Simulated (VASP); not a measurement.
Method: PBE GGA, VASP's PBE PAW potentials (set 64) (plane waves; VASP).

VASP ran on this input.

**KPOINTS**
```
Automatic mesh
0
G
 9 7 1
0 0 0
```

INCAR:
```
SYSTEM=TiC(110) slab
PREC=Normal; ENCUT=450; LREAL=Auto
LASPH=.True.
EDIFF=1E-6; NELM=100; NELMIN=4
ALGO=Normal; LMAXMIX=4
ISMEAR=1; SIGMA=0.1
GGA=PE
LWAVE=.False.; LCHARG=.False.; LORBIT=11
LVHAR=.True.
DIPOL=0.5 0.5 0.5
LDIPOL=.True.; IDIPOL=3
```

POSCAR:
```
TiC(110) slab
1
    3.0647598388     0.0000000000     0.0000000000
    0.0000000000     4.3342254426     0.0000000000
    0.0000000000     0.0000000000    30.3384389876
Ti C
10 10
Direct
  0.0000000000   0.0000000000   0.2772806335
  0.5000000000   0.5000000000   0.3222182821
  0.0000000000   0.0000000000   0.3751129370
  0.5000000000   0.5000000000   0.4241484898
  0.0000000000   0.0000000000   0.4750948835
  0.5000000000   0.5000000000   0.5249051165
  0.0000000000   0.0000000000   0.5758515102
  0.5000000000   0.5000000000   0.6248870630
  0.0000000000   0.0000000000   0.6777817179
  0.5000000000   0.5000000000   0.7227193665
  0.5000000000   0.0000000000   0.3212761612
  0.0000000000   0.5000000000   0.2727152860
  0.5000000000   0.0000000000   0.4237060857
  0.0000000000   0.5000000000   0.3734882606
  0.5000000000   0.0000000000   0.5253143810
  0.0000000000   0.5000000000   0.4746856190
  0.5000000000   0.0000000000   0.6265117394
  0.0000000000   0.5000000000   0.5762939143
  0.5000000000   0.0000000000   0.7272847140
  0.0000000000   0.5000000000   0.6787238388
```

POTCAR, in this order: Ti_sv C (PBE.64 set). Program: vasp_std. Read from the step before: WAVECAR.

Output of the run:

File OUTCAR:
```
 ion  position               nearest neighbor table
   1  0.000  0.000  0.277-  11 2.03  11 2.03  12 2.17  12 2.17
   2  0.500  0.500  0.322-  12 2.15  12 2.15  11 2.17  11 2.17  14 2.18  14 2.18
   3  0.000  0.000  0.375-  13 2.13  13 2.13  14 2.17  14 2.17  11 2.24  11 2.24
   4  0.500  0.500  0.424-  13 2.17  13 2.17  16 2.17  16 2.17  14 2.17  14 2.17
   5  0.000  0.000  0.475-  15 2.16  15 2.16  16 2.17  16 2.17  13 2.19  13 2.19
   6  0.500  0.500  0.525-  16 2.16  16 2.16  15 2.17  15 2.17  18 2.19  18 2.19
   7  0.000  0.000  0.576-  18 2.17  18 2.17  15 2.17  15 2.17  17 2.17  17 2.17
   8  0.500  0.500  0.625-  18 2.13  18 2.13  17 2.17  17 2.17  20 2.24  20 2.24
   9  0.000  0.000  0.678-  19 2.15  19 2.15  20 2.17  20 2.17  17 2.18  17 2.18
  10  0.500  0.500  0.723-  20 2.03  20 2.03  19 2.17  19 2.17
  11  0.500  0.000  0.321-   1 2.03   1 2.03   2 2.17   2 2.17   3 2.24   3 2.24
  12  0.000  0.500  0.273-   2 2.15   2 2.15   1 2.17   1 2.17
  13  0.500  0.000  0.424-   3 2.13   3 2.13   4 2.17   4 2.17   5 2.19   5 2.19
  14  0.000  0.500  0.373-   3 2.17   3 2.17   4 2.17   4 2.17   2 2.18   2 2.18
  15  0.500  0.000  0.525-   5 2.16   5 2.16   6 2.17   6 2.17   7 2.17   7 2.17
  16  0.000  0.500  0.475-   6 2.16   6 2.16   5 2.17   5 2.17   4 2.17   4 2.17
  17  0.500  0.000  0.627-   8 2.17   8 2.17   7 2.17   7 2.17   9 2.18   9 2.18
  18  0.000  0.500  0.576-   8 2.13   8 2.13   7 2.17   7 2.17   6 2.19   6 2.19
  19  0.500  0.000  0.727-   9 2.15   9 2.15  10 2.17  10 2.17
  20  0.000  0.500  0.679-  10 2.03  10 2.03   9 2.17   9 2.17   8 2.24   8 2.24
  LATTYP: Found a simple orthorhombic cell.
 ALAT       =     3.0647598388
 B/A-ratio  =     1.4142137298
 C/A-ratio  =     9.8991244285
 Subroutine PRICEL returns:
 Original cell was already a primitive cell.
 Subroutine GETGRP returns: Found  8 space group operations
The static configuration has the point symmetry C_2v.
 The point group associated with its full space group is D_2h.
The dynamic configuration has the point symmetry C_2v.
 Subroutine INISYM returns: Found  8 space group operations
 Subroutine IBZKPT returns following result:
 Found     20 irreducible k-points:

 Following reciprocal coordinates:
            Coordinates               Weight
  0.000000  0.000000  0.000000      1.000000
  0.111111  0.000000  0.000000      2.000000
  0.222222  0.000000  0.000000      2.000000
...
```

**OSZICAR**
```
       N       E                     dE             d eps       ncg     rms          rms(c)
DAV:   1    -0.181133221323E+03   -0.18113E+03   -0.25497E-04  5376   0.132E-01    0.392E-02
DAV:   2    -0.181133725320E+03   -0.50400E-03   -0.28107E-03  5640   0.465E-01    0.104E-01
DAV:   3    -0.181133117075E+03    0.60825E-03   -0.13318E-03  5624   0.335E-01    0.833E-03
DAV:   4    -0.181133122390E+03   -0.53153E-05   -0.61103E-05  4504   0.191E-02    0.223E-03
DAV:   5    -0.181133122604E+03   -0.21412E-06   -0.22620E-06  3488   0.713E-03
   1 F= -.18113312E+03 E0= -.18113170E+03  d E =-.426113E-02
```

OUTCAR:
```
------------------------ aborting loop because EDIFF is reached ----------------------------------------
  FORCE on cell =-STRESS in cart. coord.  units (eV):
  Direction    XX          YY          ZZ          XY          YZ          ZX
  --------------------------------------------------------------------------------------
  Total        4.3376270     -9.2380990     -1.1892844      0.0000000      0.0000000      0.0000000
  in kB       17.2449368    -36.7275551     -4.7281921      0.0000000      0.0000000      0.0000000
  external PRESSURE =      -8.0702701 kB  Pullay stress =       0.0000000 kB
  volume of cell :      403.00
      direct lattice vectors                 reciprocal lattice vectors
     3.064759839  0.000000000  0.000000000     0.326289841  0.000000000  0.000000000
     0.000000000  4.334225443  0.000000000     0.000000000  0.230721732  0.000000000
     0.000000000  0.000000000 30.338438988     0.000000000  0.000000000  0.032961485
 POSITION                                       TOTAL-FORCE (eV/Angst)
 -----------------------------------------------------------------------------------
      0.00000      0.00000      8.41226         0.000000      0.000000     -0.020815
      1.53238      2.16711      9.77560         0.000000      0.000000      0.002142
      0.00000      0.00000     11.38034         0.000000      0.000000      0.029695
      1.53238      2.16711     12.86800         0.000000      0.000000      0.002252
      0.00000      0.00000     14.41364         0.000000      0.000000      0.026520
      1.53238      2.16711     15.92480         0.000000      0.000000     -0.026520
      0.00000      0.00000     17.47044         0.000000      0.000000     -0.002252
      1.53238      2.16711     18.95810         0.000000      0.000000     -0.029695
      0.00000      0.00000     20.56284         0.000000      0.000000     -0.002142
      1.53238      2.16711     21.92618         0.000000      0.000000      0.020815
      1.53238      0.00000      9.74702         0.000000      0.000000      0.039258
      0.00000      2.16711      8.27376         0.000000      0.000000     -0.024281
      1.53238      0.00000     12.85458         0.000000      0.000000      0.006553
      0.00000      2.16711     11.33105         0.000000      0.000000      0.024636
      1.53238      0.00000     15.93722         0.000000      0.000000     -0.044589
      0.00000      2.16711     14.40122         0.000000      0.000000      0.044589
      1.53238      0.00000     19.00739         0.000000      0.000000     -0.024636
      0.00000      2.16711     17.48386         0.000000      0.000000     -0.006553
      1.53238      0.00000     22.06468         0.000000      0.000000      0.024281
      0.00000      2.16711     20.59142         0.000000      0.000000     -0.039258
 -----------------------------------------------------------------------------------
    total drift:                                0.000000      0.000000     -0.000000
  FREE ENERGIE OF THE ION-ELECTRON SYSTEM (eV)
  ---------------------------------------------------
  free  energy   TOTEN  =      -181.1331226041 eV

  energy  without entropy=     -181.1288614774  energy(sigma->0) =     -181.13170223

 total charge

# of ion       s       p       d       tot
------------------------------------------
    1        2.206   6.178   2.002  10.386
    2        2.202   6.242   1.958  10.402
    3        2.197   6.243   1.945  10.385
    4        2.197   6.244   1.951  10.392
    5        2.197   6.244   1.946  10.387
    6        2.197   6.244   1.946  10.387
    7        2.197   6.244   1.951  10.392
    8        2.197   6.243   1.945  10.385
    9        2.202   6.242   1.958  10.402
   10        2.206   6.178   2.002  10.386
   11        0.899   1.537   0.000   2.437
   12        0.921   1.375   0.000   2.296
   13        0.898   1.513   0.000   2.411
   14        0.898   1.495   0.000   2.393
   15        0.898   1.506   0.000   2.404
   16        0.898   1.506   0.000   2.404
   17        0.898   1.495   0.000   2.393
   18        0.898   1.513   0.000   2.411
   19        0.921   1.375   0.000   2.296
   20        0.899   1.537   0.000   2.437
--------------------------------------------------
tot         31.025  77.156  19.604 127.785
```
(Selected blocks of OUTCAR.)

The run did not end as a converged relaxation.  At this cut-off the stress carries a Pulay error, which pulls relaxed volumes low.

The cell is a thin slab with vacuum, built from TiC (rock salt): (110) face.
